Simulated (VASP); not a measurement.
A convergence study with VASP on SrO (space group no. 225 when undisturbed): a few settings are varied, all else stays as given below, so the limit is that of these other settings. One atom is moved off its site, so that forces are finite.

```yaml
crystal:
  lattice:
    - [0.00000, 2.56710, 2.56710]
    - [2.56710, 0.00000, 2.56710]
    - [2.56710, 2.56710, 0.00000]
  atoms:
    - { symbol: Sr, position: [0.00974, 0.00974, 0.99026] }
    - { symbol: O, position: [0.50000, 0.50000, 0.50000] }
```

These are PBEsol GGA, VASP's PBE PAW potentials (set 64) (plane waves; VASP) values and carry that method's errors. The last row used: 400 eV cut-off, 8×8×8 Γ-centred mesh, Fermi-Dirac smearing of 0.050 eV, potentials Sr_sv O.

Gaps are read on the run's mesh, which can miss a band edge.

```
setting        E (eV/atom)  pressure (GPa)  gap on the mesh (eV)  irreducible k-points
-------------  -----------  --------------  --------------------  --------------------
EDIFF = 1E-01      -6.3241           -1.03                 3.222                    59
EDIFF = 1E-02            ?               ?                 3.143                    59
EDIFF = 1E-03      -6.3248               ?                 3.168                    59
EDIFF = 1E-04      -6.3248           -2.99                 3.166                    59
EDIFF = 1E-05      -6.3248           -3.01                 3.170                    59
EDIFF = 1E-06      -6.3248           -3.03                 3.168                    59
EDIFF = 1E-07      -6.3248           -3.03                 3.168                    59
EDIFF = 1E-08      -6.3248           -3.03                 3.168                    59
EDIFF = 1E-10      -6.3248           -3.03                 3.168                    59
EDIFF = 1E-12      -6.3248           -3.03                 3.168                    59
```

What belongs in the gaps?

- EDIFF = 1E-02, E (eV/atom): -6.3245
- EDIFF = 1E-02, pressure (GPa): -2.58
- EDIFF = 1E-03, pressure (GPa): -2.78

Left out are rungs that failed or repeat a setting and relaxations that didn't move; long series are thinned to 24 rows.

The structure is a typed SrO crystal (space group no. 225). The cell was not relaxed at this level, it is distorted from the ideal structure.
